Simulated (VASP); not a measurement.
Method: PBE GGA, VASP's PBE PAW potentials (set 64) (plane waves; VASP 6.6.1).

VASP input:

POSCAR:
```
Cs2AgBiBr6
8.0763390
  0.0000000000   0.7071067720   0.7071067720
  0.7071067720   0.0000000000   0.7071067720
  0.7071067720   0.7071067720   0.0000000000
Cs Ag Bi Br
2 1 1 6
Direct
  0.7500000000   0.7500000000   0.7500000000
  0.2500000000   0.2500000000   0.2500000000
  0.5000000000   0.5000000000   0.5000000000
  0.0000000000   0.0000000000   0.0000000000
  0.7491900000   0.2508100000   0.2508100000
  0.2508100000   0.7491900000   0.7491900000
  0.2508100000   0.7491900000   0.2508100000
  0.7491900000   0.2508100000   0.7491900000
  0.2508100000   0.2508100000   0.7491900000
  0.7491900000   0.7491900000   0.2508100000
```

### INCAR
```
SYSTEM  =  Cs2AgBiBr6
PREC  =  Accurate; ENCUT  =  210; LREAL  =  .FALSE.
LASPH  =  .TRUE.
EDIFF  =  1E-6; NELM  =  100; ALGO  =  Normal
LMAXMIX  =  4
ISMEAR  =  0; SIGMA  =  0.02
GGA  =  PE
ISIF  =  2
LWAVE  =  .FALSE.; LCHARG  =  .FALSE.
```

File KPOINTS:
```
Automatic mesh
0
Gamma
  3 3 3
0 0 0
```

POTCAR, in this order: Cs_sv Ag Bi_d Br (PBE.64 set). Program: vasp_std.

Output

OSZICAR:
```
       N       E                     dE             d eps       ncg     rms          rms(c)
DAV:   1     0.464308047067E+03    0.46431E+03   -0.23537E+04   440   0.720E+02
DAV:   2     0.771998699535E+01   -0.45659E+03   -0.44782E+03   514   0.217E+02
DAV:   3    -0.301861062749E+02   -0.37906E+02   -0.37761E+02   480   0.758E+01
DAV:   4    -0.308767654432E+02   -0.69066E+00   -0.68929E+00   496   0.122E+01
DAV:   5    -0.308946908620E+02   -0.17925E-01   -0.17916E-01   485   0.171E+00    0.774E+00
DAV:   6    -0.295187131581E+02    0.13760E+01   -0.26916E+00   512   0.943E+00    0.472E+00
DAV:   7    -0.294569848257E+02    0.61728E-01   -0.11689E+00   464   0.410E+00    0.234E+00
DAV:   8    -0.294645933642E+02   -0.76085E-02   -0.97364E-02   464   0.149E+00    0.645E-01
DAV:   9    -0.294672985153E+02   -0.27052E-02   -0.93724E-03   480   0.542E-01    0.115E-01
DAV:  10    -0.294679821080E+02   -0.68359E-03   -0.11941E-03   480   0.124E-01    0.805E-02
DAV:  11    -0.294683238055E+02   -0.34170E-03   -0.36777E-04   456   0.876E-02    0.178E-02
DAV:  12    -0.294683318353E+02   -0.80298E-05   -0.25870E-05   472   0.260E-02    0.104E-02
DAV:  13    -0.294683370004E+02   -0.51651E-05   -0.21916E-05   456   0.156E-02    0.656E-03
DAV:  14    -0.294683363811E+02    0.61934E-06   -0.24307E-06   416   0.697E-03
   1 F= -.29468336E+02 E0= -.29468336E+02  d E =-.324516E-30
```

OUTCAR:
```
------------------------ aborting loop because EDIFF is reached ----------------------------------------
  FORCE on cell =-STRESS in cart. coord.  units (eV):
  Direction    XX          YY          ZZ          XY          YZ          ZX
  --------------------------------------------------------------------------------------
  Total       -7.4133053     -7.4133053     -7.4133053     -0.0000000     -0.0000000     -0.0000000
  in kB      -31.8855463    -31.8855463    -31.8855463     -0.0000000     -0.0000000     -0.0000000
  external PRESSURE =     -31.8855463 kB  Pullay stress =       0.0000000 kB
  volume of cell :      372.50
      direct lattice vectors                 reciprocal lattice vectors
     0.000000000  5.710834000  5.710834000    -0.087552886  0.087552886  0.087552886
     5.710834000  0.000000000  5.710834000     0.087552886 -0.087552886  0.087552886
     5.710834000  5.710834000  0.000000000     0.087552886  0.087552886 -0.087552886
 POSITION                                       TOTAL-FORCE (eV/Angst)
 -----------------------------------------------------------------------------------
      8.56625      8.56625      8.56625        -0.000000     -0.000000     -0.000000
      2.85542      2.85542      2.85542         0.000000     -0.000000      0.000000
      5.71083      5.71083      5.71083         0.000000     -0.000000      0.000000
      0.00000      0.00000      0.00000         0.000000     -0.000000      0.000000
      2.86467      5.71083      5.71083         0.079849     -0.000000      0.000000
      8.55700      5.71083      5.71083        -0.079849     -0.000000      0.000000
      5.71083      2.86467      5.71083         0.000000      0.079849      0.000000
      5.71083      8.55700      5.71083         0.000000     -0.079849      0.000000
      5.71083      5.71083      2.86467         0.000000     -0.000000      0.079849
      5.71083      5.71083      8.55700         0.000000     -0.000000     -0.079849
 -----------------------------------------------------------------------------------
    total drift:                               -0.000000     -0.000000      0.000000
  FREE ENERGIE OF THE ION-ELECTRON SYSTEM (eV)
  ---------------------------------------------------
  free  energy   TOTEN  =       -29.4683363811 eV

  energy  without entropy=      -29.4683363811  energy(sigma->0) =      -29.46833638
```
(Selected blocks of OUTCAR.)

File OUTCAR:
```
 val. band max:        0.5631864106   @ k =  -0.3333   0.3333   0.0000

 cond. band min:       2.4961824295   @ k =   0.3333   0.0000   0.0000


 Fermi energy:         0.7243169849

 k-point     1 :       0.0000    0.0000    0.0000
  band No.  band energies     occupation
      1     -22.1373      2.00000
      2     -22.1373      2.00000
      3     -22.1115      2.00000
      4     -22.1115      2.00000
      5     -22.1115      2.00000
      6     -19.7391      2.00000
      7     -19.7345      2.00000
      8     -13.5935      2.00000
      9     -13.0222      2.00000
     10     -13.0222      2.00000
     11     -13.0222      2.00000
     12     -12.8427      2.00000
     13     -12.8427      2.00000
     14      -9.3545      2.00000
     15      -6.6119      2.00000
     16      -6.6119      2.00000
     17      -6.6119      2.00000
     18      -6.5600      2.00000
     19      -6.5600      2.00000
     20      -6.5600      2.00000
     21      -3.0294      2.00000
     22      -3.0294      2.00000
     23      -3.0293      2.00000
     24      -2.6538      2.00000
     25      -2.6538      2.00000
     26      -2.1743      2.00000
     27      -2.1743      2.00000
     28      -2.1743      2.00000
     29      -1.8798      2.00000
     30      -1.0213      2.00000
     31      -1.0213      2.00000
     32      -1.0213      2.00000
     33      -0.6749      2.00000
     34      -0.6749      2.00000
     35      -0.6749      2.00000
     36      -0.5096      2.00000
     37      -0.5096      2.00000
     38      -0.5096      2.00000
     39      -0.1160      2.00000
     40      -0.1160      2.00000
     41      -0.1160      2.00000
     42       0.2894      2.00000
     43       0.2894      2.00000
     44       3.2733      0.00000
     45       3.2733      0.00000
     46       3.2733      0.00000
     47       4.6040      0.00000
     48       5.6621      0.00000
     49       5.6621      0.00000
     50       5.8647      0.00000
     51       6.2369      0.00000
...
```

At this cut-off the stress carries a Pulay error, which pulls relaxed volumes low. Unless said otherwise, spin-orbit coupling is left out, though it shifts the bands of the heavy elements here.

The structure comes from a computed database's Cs2AgBiBr6 entry; how it stands against other phases isn't given here. The cell was not relaxed at this level. The band edges printed are those of the 3×3×3 mesh, which skips the zone-boundary points X and L where the valence and conduction band edges of this compound lie, so the gap read from them is too wide for this level. The run is one of a series of settings (ENCUT = 210 against the base run), some of them coarse on purpose.
